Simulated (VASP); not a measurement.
# SbAs in VASP: a series of runs

Runs on SbAs. Level: PBE+D3(BJ). Tasks: single point.

All numbers are computed with VASP 6.6.1; they aren't measurements. Logs are shortened: lines on timing, memory, paths and dates and some standing lists are left out, and cuts for length are marked.

## 1. Starting point

The cell holds a slab with vacuum, 4 atoms: a = 3.824 Å, b = 3.824 Å, c = 20.539 Å, α = 90.00°, β = 90.00°, γ = 120.00°.

The cell was built by a generator and needn't be a form met in nature.

## 2. Single point, PBE+D3(BJ) (upper layer slid by (0/6, 1/6) of the cell)

File INCAR:

```
ALGO     = Fast           # electronic algorithm
DIPOL    = 0.5 0.5 0.396
EDIFF    = 1E-6           # SCF threshold, eV
ENCUT    = 520            # plane-wave cutoff, eV
GGA      = PE             # functional
IDIPOL   = 3            
ISIF     = 2              # what is computed and relaxed
ISMEAR   = 0              # smearing method
IVDW     = 12             # dispersion correction
LASPH    = T              # aspherical terms in the spheres
LCHARG   = F              # write CHGCAR
LDIPOL   = T            
LREAL    = F              # projectors in reciprocal space
LWAVE    = F              # write WAVECAR
NBANDS   = 18             # bands
NELM     = 100            # most SCF steps
PREC     = Accurate       # precision mode
SIGMA    = 0.05           # smearing width, eV
```

File KPOINTS:

```
k-points
0
Gamma
  9 9 1
```

File POSCAR:

```
SbAs
1.0
    3.8235740955      0.0000000000      0.0000000000
   -1.9117870477      3.3113122999      0.0000000000
    0.0000000000      0.0000000000     20.5389605905
As Sb
2 2
Direct
    0.3333333333      0.6666666667      0.2930761890
    0.0000000000      1.1666666667      0.5730066299
    0.6666666667      0.3333333333      0.2190957999
    0.3333333333      0.8333333333      0.4990262409
```

Potentials or basis: VASP PAW PBE potentials, release 64 (As, Sb).

On the command line:

```
cat potpaw_PBE.64/As/POTCAR potpaw_PBE.64/Sb/POTCAR > POTCAR
mpirun -np 1 vasp_std > vasp.out
```

OUTCAR:

```text
EDIFF = 1E-6
   ENCUT = 520
   GGA = PE
   ISIF = 2
   ISMEAR = 0
   IVDW = 12
   LASPH = T
   LREAL = F
   NELM = 100
   PREC = Accurate
 IVDW          = 12

 ion  position               nearest neighbor table
   1  0.333  0.667  0.293-   3 2.68   3 2.68   3 2.68
   2  0.000  0.167  0.573-   4 2.68   4 2.68   4 2.68
   3  0.667  0.333  0.219-   1 2.68   1 2.68   1 2.68
   4  0.333  0.833  0.499-   2 2.68   2 2.68   2 2.68

  LATTYP: Found a hexagonal cell.
 ALAT       =     3.8235740955
 C/A-ratio  =     5.3716653784

  Lattice vectors:

 A1 = (   3.8235740955,   0.0000000000,   0.0000000000)
 A2 = (  -1.9117870477,   3.3113122999,   0.0000000000)
 A3 = (   0.0000000000,   0.0000000000,  20.5389605905)

Analysis of symmetry for initial positions (statically):
=====================================================================
 Subroutine PRICEL returns:
 Original cell was already a primitive cell.

 Routine SETGRP: Setting up the symmetry group for a
 hexagonal supercell.

 Subroutine GETGRP returns: Found  1 space group operations
 (whereof  1 operations were pure point group operations)
 out of a pool of 24 trial point group operations.

The static configuration has the point symmetry C_1 .

Analysis of symmetry for dynamics (positions and initial velocities):
=====================================================================
 Subroutine PRICEL returns:
 Original cell was already a primitive cell.

 Routine SETGRP: Setting up the symmetry group for a
 hexagonal supercell.

 Subroutine GETGRP returns: Found  1 space group operations
 (whereof  1 operations were pure point group operations)
 out of a pool of 24 trial point group operations.

The dynamic configuration has the point symmetry C_1 .

 Subroutine INISYM returns: Found  1 space group operations
 (whereof  1 operations are pure point group operations),
 and found     1 'primitive' translations

----------------------------------------------------------------------------------------

                                     Primitive cell

  volume of cell :     260.0448

  direct lattice vectors                    reciprocal lattice vectors
     3.823574096  0.000000000  0.000000000     0.261535405  0.150997537  0.000000000
    -1.911787048  3.311312300  0.000000000     0.000000000  0.301995073  0.000000000
     0.000000000  0.000000000 20.538960591     0.000000000  0.000000000  0.048687956

  length of vectors
     3.823574096  3.823574095 20.538960591     0.301995073  0.301995073  0.048687956

  position of ions in fractional coordinates (direct lattice)
     0.333333333  0.666666667  0.293076189
     0.000000000  0.166666667  0.573006630
     0.666666667  0.333333333  0.219095800
     0.333333333  0.833333333  0.499026241

  ion indices of the primitive-cell ions
   primitive index   ion index
                 1           1
                 2           2
                 3           3
                 4           4

----------------------------------------------------------------------------------------

 KPOINTS: k-points

Automatic generation of k-mesh.
 Grid dimensions read from file:
 generate k-points for:    9    9    1

 Generating k-lattice:

  Cartesian coordinates                     Fractional coordinates (reciprocal lattice)
     0.029059489  0.016777504  0.000000000     0.111111111  0.000000000  0.000000000
     0.000000000  0.033555008  0.000000000     0.000000000  0.111111111  0.000000000
     0.000000000  0.000000000  0.048687956     0.000000000  0.000000000  1.000000000

  Length of vectors
     0.033555008  0.033555008  0.048687956

  Shift w.r.t. Gamma in fractional coordinates (k-lattice)
     0.000000000  0.000000000  0.000000000

 Subroutine IBZKPT returns following result:
 ===========================================

 Found     41 irreducible k-points:

 Following reciprocal coordinates:
            Coordinates               Weight
  0.000000  0.000000  0.000000      1.000000
  0.111111 -0.000000  0.000000      2.000000
  0.000000  0.111111  0.000000      2.000000
 -0.111111  0.111111  0.000000      2.000000
  0.222222  0.000000  0.000000      2.000000
  0.000000  0.222222  0.000000      2.000000
[... 16 lines left out ...]
  0.333333  0.111111  0.000000      2.000000
 -0.111111  0.444444  0.000000      2.000000
 [... further k-points ...]
   k-points           NKPTS =     41   k-points in BZ     NKDIM =     41   number of bands    NBANDS=     18
   number of dos      NEDOS =    301   number of ions     NIONS =      4
   total plane-waves  NPLWV = 125440
   dimension x,y,z NGX =    28 NGY =   28 NGZ =  160
   dimension x,y,z NGXF=    56 NGYF=   56 NGZF=  320
   ions per type =               2   2
   NGX,Y,Z   is equivalent  to a cutoff of  12.17, 12.17, 12.95 a.u.
   NGXF,Y,Z  is equivalent  to a cutoff of  24.35, 24.35, 25.90 a.u.
 SYSTEM =  unknown system
   PREC   = accura    normal or accurate (medium, high low for compatibility)
   ISTART =      0    job   : 0-new  1-cont  2-samecut
   ICHARG =      2    charge: 1-file 2-atom 10-const
   ISPIN  =      1    spin polarized calculation?
   LNONCOLLINEAR =      F non collinear calculations
   LSORBIT =      F    spin-orbit coupling
   LASPH  =      T    aspherical Exc in radial PAW
   ENCUT  =  520.0 eV  38.22 Ry    6.18 a.u.   7.11  7.11 38.19*2*pi/ulx,y,z
   NELM   =    100;   NELMIN=  2; NELMDL= -5     # of ELM steps
   EDIFF  = 0.1E-05   stopping-criterion for ELM
   LREAL  =      F    real-space projection
   EDIFFG = 0.1E-04   stopping-criterion for IOM
   NSW    =      0    number of steps for IOM
   IBRION =     -1    ionic relax: 0-MD 1-quasi-New 2-CG
   NFREE  =      0    steps in history (QN), initial steepest desc. (CG)
   ISIF   =      2    stress and relaxation
   ISYM   =      2    0-nonsym 1-usesym 2-fastsym
   POTIM  = 0.5000    time-step for ionic-motion
   TEBEG  =    0.0;   TEEND  =   0.0 temperature during run
   PSTRESS=    0.0 pullay stress
   NELECT =      20.0000    total number of electrons
   NUPDOWN=      -1.0000    fix difference up-down
   EMIN   =  10.00;   EMAX   =-10.00  energy-range for DOS
   EFERMI =   0.00;   METHOD = LEGACY
   ISMEAR =     0;   SIGMA  =   0.05  broadening in eV -4-tet -1-fermi 0-gaus
   EFERMI_NEDOS =   21; number of points for ismear=-14 and -15
   IALGO  =     68    algorithm
   IMIX   =      4    mixing-type and parameters
     AMIX     =   0.40;   BMIX     =  1.00
     AMIX_MAG =   1.60;   BMIX_MAG =  1.00
  volume/ion in A,a.u.               =      65.01       438.72
  Fermi-wavevector in a.u.,A,eV,Ry     =   0.696202  1.315632  6.594712  0.484698
  Thomas-Fermi vector in A             =   1.779187
   LORBIT       =      0    0 simple, 1 ext, 2 COOP (PROOUT), +10 PAW based schemes
   GGA     = PE    functional components
   LHFCALC =     F    Hartree Fock is set to
   AEXX    =    0.0000 exact exchange contribution
   IVDW    =    12    specifies the selected vdW correction
   LEPSILON=     F    determine dielectric tensor
   LRPA    =     F    only Hartree local field effects (RPA)
 non-spin polarized calculation
 RMM-DIIS sequential band-by-band and
 Gauss-broadening in eV      SIGMA  =   0.05
  energy-cutoff  :      520.00
  volume of cell :      260.04
 maximum number of plane-waves:      7047
   NGX = 15   NGY = 15   NGZ = 77

 number of electron      19.9999999 magnetization

 dipolmoment           0.000000      0.000000      0.040607 electrons x Angstroem

 Free energy of the ion-electron system (eV)
  ---------------------------------------------------
  ext. energy  EPLUGINS =         0.00000000
  ---------------------------------------------------
  free energy    TOTEN  =       -17.42104329 eV

  energy without entropy =      -17.42104329  energy(sigma->0) =      -17.42104329

 E-fermi :  -0.4069     XC(G=0):  -4.7980

 val. band max:       -0.6725926163   @ k =   0.0000   0.0000   0.0000
 cond. band min:       0.3874353358   @ k =  -0.3333   0.3333   0.0000
 fundamental gap:      1.0600279522
 Fermi energy:        -0.4069415782

 k-point     1 :       0.0000    0.0000    0.0000
  band No.  band energies     occupation
      1     -13.4306      2.00000
      2     -13.1832      2.00000
      3      -7.7503      2.00000
      4      -7.4336      2.00000
      5      -1.8834      2.00000
      6      -1.0491      2.00000
[... 10 lines left out ...]
     17       3.5758      0.00000
     18       4.2482      0.00000

 k-point     2 :       0.1111   -0.0000    0.0000
  band No.  band energies     occupation
      1     -13.2844      2.00000
      2     -13.0369      2.00000
      3      -7.7241      2.00000
      4      -7.4152      2.00000
      5      -2.1458      2.00000
      6      -1.9239      2.00000
[... 10 lines left out ...]
     17       3.7814      0.00000
     18       4.4226      0.00000

 k-point     3 :       0.0000    0.1111    0.0000
  band No.  band energies     occupation
      1     -13.2844      2.00000
      2     -13.0369      2.00000
      3      -7.7239      2.00000
      4      -7.4153      2.00000
      5      -2.1462      2.00000
      6      -1.9227      2.00000
[... 10 lines left out ...]
     17       3.7812      0.00000
     18       4.4229      0.00000

 k-point     4 :      -0.1111    0.1111    0.0000
  band No.  band energies     occupation
      1     -13.2844      2.00000
      2     -13.0369      2.00000
      3      -7.7238      2.00000
      4      -7.4154      2.00000
      5      -2.1462      2.00000
      6      -1.9283      2.00000
[... 375 lines left out ...]
      4      -7.7215      2.00000
      5      -4.0356      2.00000
      6      -3.7376      2.00000
[... 10 lines left out ...]
     17       4.6415      0.00000
     18       5.2261      0.00000

 k-point    23 :       0.3333    0.1111    0.0000
  band No.  band energies     occupation
      1     -11.7357      2.00000
      2     -11.4870      2.00000
      3      -8.6750      2.00000
      4      -8.4267      2.00000
      5      -4.2813      2.00000
      6      -3.9939      2.00000
[... 10 lines left out ...]
     17       5.0632      0.00000
     18       5.5497      0.00000

 k-point    24 :      -0.1111    0.4444    0.0000
  band No.  band energies     occupation
      1     -11.7356      2.00000
      2     -11.4871      2.00000
      3      -8.6752      2.00000
      4      -8.4264      2.00000
      5      -4.2778      2.00000
      6      -3.9960      2.00000
[... 10 lines left out ...]
     17       5.0908      0.00000
     18       5.5734      0.00000

 [... further k-points ...]

------------------------ aborting loop because EDIFF is reached ----------------------------------------

 vacuum level on the upper side and lower side of the slab       (xc-potential included)         0.123        -0.432

 Edisp (eV)   -1.04972

 E8    (eV) :    -0.4820

  FORCE on cell =-STRESS in cart. coord.  units (eV):
  Direction    XX          YY          ZZ          XY          YZ          ZX
  --------------------------------------------------------------------------------------
  -------------------------------------------------------------------------------------
  Total       0.03305     0.00363    -0.11812    -0.01313     0.04624    -0.02130
  in kB       0.20361     0.02233    -0.72773    -0.08088     0.28491    -0.13125
  external pressure =       -0.17 kB  Pullay stress =        0.00 kB

 VOLUME and BASIS-vectors are now :
 -----------------------------------------------------------------------------
  energy-cutoff  :      520.00
  volume of cell :      260.04
      direct lattice vectors                 reciprocal lattice vectors
     3.823574096  0.000000000  0.000000000     0.261535405  0.150997537  0.000000000
    -1.911787048  3.311312300  0.000000000     0.000000000  0.301995073  0.000000000
     0.000000000  0.000000000 20.538960591     0.000000000  0.000000000  0.048687956

 POSITION                                       TOTAL-FORCE (eV/Angst)
 -----------------------------------------------------------------------------------
     -0.00000      2.20754      6.01948         0.000956     -0.002286      0.146454
     -0.31863      0.55189     11.76896        -0.001680      0.003629      0.077043
      1.91179      1.10377      4.50000         0.002581     -0.005450     -0.070678
     -0.31863      2.75943     10.24948        -0.001857      0.004107     -0.152819
 -----------------------------------------------------------------------------------
    total drift:                                0.000069      0.000031     -0.000949

  FREE ENERGIE OF THE ION-ELECTRON SYSTEM (eV)
  ---------------------------------------------------
  free  energy   TOTEN  =       -18.4707679848 eV

  energy  without entropy=      -18.4707679848  energy(sigma->0) =      -18.47076798

 vacuum level on the upper side and lower side of the slab         4.497         3.922
```

Run time: 5.6 min. Hardware: 1 thread of Intel Xeon Platinum 8259CL at 2.50GHz (Skylake/Cascade Lake), shared host; peak memory 0.47 GiB.

What came out:

- Free energy: -18.4708 eV
- Largest force: 0.153 eV/Å
- Band gap on the k mesh: 1.06 eV, indirect (least direct gap 1.52 eV)
- Dispersion energy per atom: -0.262 eV

Forces on the atoms (eV/Å):
```
As   0.001 -0.002  0.146
As  -0.002  0.004  0.077
Sb   0.003 -0.005 -0.071
Sb  -0.002  0.004 -0.153
```

Levels at points of the mesh, in eV from the valence-band top:
```tsv
k point	band 7	band 8	band 9	band 10	band 11	band 12	band 13	band 14
(0.00, 0.00, 0.00)	-0.25	-0.25	0.00	0.00	1.52	1.96	3.09	3.09
```

Caveat: spin-orbit coupling is left out, which moves the levels of the heavy elements.

(Continued in part 2 of 2.)
